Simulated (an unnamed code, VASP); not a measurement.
# SbSBr (1T-SbSBr, 1 layer): VASP beside the unnamed code, part 2 of 2

One calculation is typed for both programs; each brings its own data sets. How far apart do they land? Of the first pair: The structure shown is the start of the unnamed-code relaxation below; VASP solves that cell, so the two are compared at the walk's first step.

VASP 6.6.1 and the unnamed code.

So far: The structure; the unnamed code: relaxation, PBE; VASP: single point, PBE, start cell, pair 1.

## 3. VASP: single point, PBE, start cell, pair 1 (continued)

Level of this step: PBE; plane waves and PAW (Br, Sb, S) (VASP).

Numbers of over 12 decimals in the logs are rounded to 6 here.

Parts of OUTCAR (step 3):

```text
ion  position               nearest neighbor table
   1  0.667  0.333  0.421-   2 2.83   2 2.83   2 2.83
   2  0.000  0.000  0.511-   3 2.64   3 2.64   3 2.64   1 2.83   1 2.83   1 2.83
   3  0.333  0.667  0.579-   2 2.64   2 2.64   2 2.64

  LATTYP: Found a hexagonal cell.
 ALAT       =     4.0562500000
 C/A-ratio  =     4.3887220955

 Subroutine GETGRP returns: Found  6 space group operations
 (whereof  6 operations were pure point group operations)

The static configuration has the point symmetry C_3v.

 Found     19 irreducible k-points:

   k-points           NKPTS =     19   k-points in BZ     NKDIM =     19   number of bands    NBANDS=     15

   dimension x,y,z NGX =    28 NGY =   28 NGZ =  120
   dimension x,y,z NGXF=    56 NGYF=   56 NGZF=  240

   ENCUT  =  400.0 eV  29.40 Ry    5.42 a.u.   6.61  6.61 29.03*2*pi/ulx,y,z

   NELECT =      18.0000    total number of electrons

 k-points in reciprocal lattice and weights: Automatic mesh
   0.00000000  0.00000000  0.00000000       0.007
   0.08333333  0.00000000  0.00000000       0.042
   0.16666667  0.00000000  0.00000000       0.042
   0.25000000  0.00000000  0.00000000       0.042
   0.33333333  0.00000000  0.00000000       0.042
   0.41666667  0.00000000  0.00000000       0.042
   0.50000000  0.00000000  0.00000000       0.021
   0.08333333  0.08333333  0.00000000       0.042
   0.16666667  0.08333333  0.00000000       0.083
[...]
0.33333333  0.25000000  0.00000000       0.083
   0.33333333  0.33333333  0.00000000       0.014

 dipolmoment           0.000000      0.000000      0.037338 electrons x Angstroem

 average (electrostatic) potential at core
       1 -68.3438       2 -95.7782       3 -93.5778

 E-fermi :  -2.3003

 k-point     1 :       0.0000    0.0000    0.0000
  band No.  band energies     occupation
    ...
      5      -5.4439      2.00000
      6      -4.8173      2.00000
      7      -4.8130      2.00000
      8      -4.8130      2.00000
      9      -3.5872      2.00000
     10      -1.9910      0.00410
     11      -0.3703      0.00000
     12      -0.3703      0.00000
     13       2.4106      0.00000
     14       2.9386      0.00000
    ...

 k-point     2 :       0.0833    0.0000    0.0000
  band No.  band energies     occupation
    ...
      5      -5.6196      2.00000
      6      -5.1463      2.00000
      7      -4.7350      2.00000
      8      -4.5625      2.00000
      9      -3.3294      2.00000
     10      -1.7191      0.00002
     11      -0.3655      0.00000
     12      -0.2306      0.00000
     13       2.5158      0.00000
     14       2.9898      0.00000
    ...

 k-point     3 :       0.1667    0.0000    0.0000
  band No.  band energies     occupation
    ...
      5      -5.9610      2.00000
      6      -5.5752      2.00000
      7      -4.6505      2.00000
      8      -4.4061      2.00000
      9      -3.0103      2.00000
     10      -1.2786      0.00000
     11      -0.0175      0.00000
     12       0.1412      0.00000
     13       2.7551      0.00000
     14       3.1213      0.00000
    ...

  Total        2.4555523      2.4555530      3.8012161      0.0000000     -0.0000000      0.0000000
  in kB       15.5101809     15.5101850     24.0098935      0.0000000     -0.0000000      0.0000000
  external PRESSURE =      18.3434198 kB  Pullay stress =       0.0000000 kB

  energy-cutoff  :      400.00
  volume of cell :      253.65
      direct lattice vectors                 reciprocal lattice vectors
     4.056250000  0.000000000  0.000000000     0.246533128  0.142335949  0.000000000
    -2.028125000  3.512816000  0.000000000     0.000000000  0.284671899  0.000000000
     0.000000000  0.000000000 17.801754000     0.000000000  0.000000000  0.056174240

 POSITION                                       TOTAL-FORCE (eV/Angst)
 -----------------------------------------------------------------------------------
      2.02813      1.17094      7.50000         0.000000     -0.000000     -1.688048
      0.00000      0.00000      9.09131        -0.000000     -0.000000      0.750836
     -0.00000      2.34188     10.30175        -0.000000      0.000000      0.937212
 -----------------------------------------------------------------------------------
    total drift:                                0.000000     -0.000032     -0.000182

  FREE ENERGIE OF THE ION-ELECTRON SYSTEM (eV)
  ---------------------------------------------------
  free  energy   TOTEN  =       -10.7703957728 eV

  energy  without entropy=      -10.7703701125  energy(sigma->0) =      -10.77038294

 vacuum level on the upper side and lower side of the slab         3.372         2.894

 total charge
# of ion       s       p       d       tot
------------------------------------------
    1        1.621   3.235   0.026   4.883
    2        1.367   0.836   0.078   2.281
    3        1.358   2.329   0.000   3.687
--------------------------------------------------
tot          4.346   6.401   0.104  10.851

[... 3 further parts left out ...]
```

## 4. Side by side

Known differences besides the potentials themselves: the data sets hold 28 valence electrons in the unnamed code (on its default PAW (the set named soft_2) files) and 18 in VASP; the cutoff is 420 eV in the unnamed code and 400 eV in VASP. Total energies have different zeros and are not compared.

Forces (eV/Å; atoms numbered as in POSCAR):

```tsv
atom	unnamed code x, y, z	VASP x, y, z
Br1	0.000, 0.000, -1.708	0.000, 0.000, -1.688
Sb2	0.000, 0.000, 0.770	0.000, 0.000, 0.751
S3	0.000, 0.000, 0.938	0.000, 0.000, 0.937
```

The forces differ by 9.2 meV/Å r.m.s., which is 1.3 % of the r.m.s. force of 0.691 eV/Å (both taken over all components). Where the cell holds vacuum, a pressure given here is an average over it and none of the material.

## 5. The unnamed code: relaxation, PBE

This run makes the geometry at which the two programs are then compared.

The structure compared here is the end of the unnamed-code relaxation.

This is the run of step 2 again, met here at its other cell.

## 6. VASP: single point, PBE, cell relaxed in part, pair 2

The same cell, functional, mesh and smearing now go to VASP, with its own data sets.

Contents of INCAR:

```
SYSTEM = SbSBr
PREC = Accurate
ENCUT = 500
EDIFF = 1E-06
NELM = 120
ISMEAR = -1
SIGMA = 0.05
LREAL = .FALSE.
ALGO = Normal
GGA = PE
NBANDS = 15
LORBIT = 11
LWAVE = .FALSE.
LCHARG = .FALSE.
ISIF = 2
LDIPOL = .TRUE.
IDIPOL = 3
DIPOL = 0.5 0.5 0.504
LVHAR = .TRUE.
LASPH = .TRUE.
GGA_COMPAT = .FALSE.
EFERMI = MIDGAP
NELMDL = -8
```

Contents of POSCAR:

```
SbSBr
1.0
    3.9908334189      0.0000000000      0.0000000000
   -1.9954167095      3.4561631230      0.0000000000
    0.0000000000      0.0000000000     17.8017541666
Br Sb S
1 1 1
Direct
    0.6666666667      0.3333333333      0.4052641041
    0.0000000000      0.0000000000      0.5139474132
    0.3333333333      0.6666666667      0.5914859753
```

Contents of KPOINTS:

```
Automatic mesh
0
Gamma
12 12 1
0 0 0
```

The projector-augmented-wave data sets are Br, Sb and S (PBE family, release 64).

Run with:

```bash
$ mpirun -np 1 vasp_std
```

The log of the run:

```text
[... set-up lines as in an earlier step ...]
 entering main loop
       N       E                     dE             d eps       ncg     rms          rms(c)
DAV:   1     0.129314996952E+03    0.12931E+03   -0.55086E+03   570   0.821E+02
DAV:   2     0.622503652154E+01   -0.12309E+03   -0.11599E+03   929   0.152E+02
DAV:   3    -0.112567805744E+02   -0.17482E+02   -0.17285E+02   717   0.681E+01
DAV:   4    -0.116698665342E+02   -0.41309E+00   -0.41238E+00   724   0.130E+01
[...]
DAV:  19    -0.110945144030E+02   -0.21313E-04   -0.25156E-06   710   0.672E-03    0.547E-03
DAV:  20    -0.110945311889E+02   -0.16786E-04   -0.37938E-06   689   0.661E-03    0.210E-03
DAV:  21    -0.110945321425E+02   -0.95358E-06   -0.13011E-07   579   0.183E-03
   1 F= -.11094532E+02 E0= -.11094532E+02  d E =-.880136E-07
```

Hardware: 1 MPI rank of AMD EPYC 9R14 (Zen 4), shared host.

Parts of OUTCAR (step 6):

```text
  Total       -0.0678690     -0.0678690     -0.0610302      0.0000000      0.0000000     -0.0000000
  in kB       -0.4428551     -0.4428551     -0.3982309      0.0000000      0.0000000     -0.0000000
  external PRESSURE =      -0.4279804 kB  Pullay stress =       0.0000000 kB

 POSITION                                       TOTAL-FORCE (eV/Angst)
 -----------------------------------------------------------------------------------
      1.99542      1.15205      7.21441        -0.000000      0.000000      0.022506
      0.00000      0.00000      9.14917         0.000000     -0.000000     -0.018730
     -0.00000      2.30411     10.52949        -0.000000     -0.000000     -0.003776
 -----------------------------------------------------------------------------------
    total drift:                               -0.000000     -0.000000     -0.000285

  FREE ENERGIE OF THE ION-ELECTRON SYSTEM (eV)
  ---------------------------------------------------
  free  energy   TOTEN  =       -11.0945321425 eV

  energy  without entropy=      -11.0945320544  energy(sigma->0) =      -11.09453210

[... 1 part as in an earlier step ...]

[... 2 further parts left out ...]
[key lines of the parts left out:]
E-fermi :  -2.1978
```

## 7. Differences

What differs besides the data sets and the points named for the pairs above, as far as they apply: the data sets hold 28 valence electrons in the unnamed code (on its default PAW (the set named soft_2) files) and 18 in VASP; the cutoff is 420 eV in the unnamed code and 500 eV in VASP; the unnamed code's pressure holds a Pulay correction, VASP's none. Total energies have different zeros and are not compared.

Compared:

```tsv
quantity	unnamed code	VASP	difference
pressure (GPa)	0.00	-0.04	+0.04
gap on the k mesh (eV)	1.409	1.402	+0.007
```

The largest component of a force difference here is 22 meV/Å. A gap on the mesh is an upper bound, since the band edges may lie between its points. Where the cell holds vacuum, a pressure given here is an average over it and none of the material.

## 8. Summary of results

* r.m.s. force difference (single point, PBE, start cell, pair 1): 1.3 % of the r.m.s. force
* difference in gap on the k mesh (single point, PBE, cell relaxed in part, pair 2): 0.0072 eV
* r.m.s. force difference (single point, PBE, cell relaxed in part, pair 2): 9.8 meV/Å

In words: The r.m.s. force difference is 9.8 meV/Å (single point, PBE, cell relaxed in part, pair 2), within the 12 meV/Å picked in this series as the mark of a large difference. The data sets hold unlike numbers of valence electrons (28 in the unnamed code and 18 in VASP), so part of the differences may come from the potentials. Such differences can come from data sets, numerical settings and the points named under the comparisons, not from the functional's error against experiment.

[Lines on the potential files, build, host, timing and source positions are cut from VASP's logs without a mark.]

[Logs are printed without paths, hosts, clocks, repeated set-up lines and the standing remarks that a program may print on its own settings, such as how far it seeks lower states.]

[Hosts, paths, dates, database ids (printed as entryN), source tags and the programs' standing remarks are cut or masked in the printed files.]

[VASP runs that did not converge can be left out without a line of their own.]
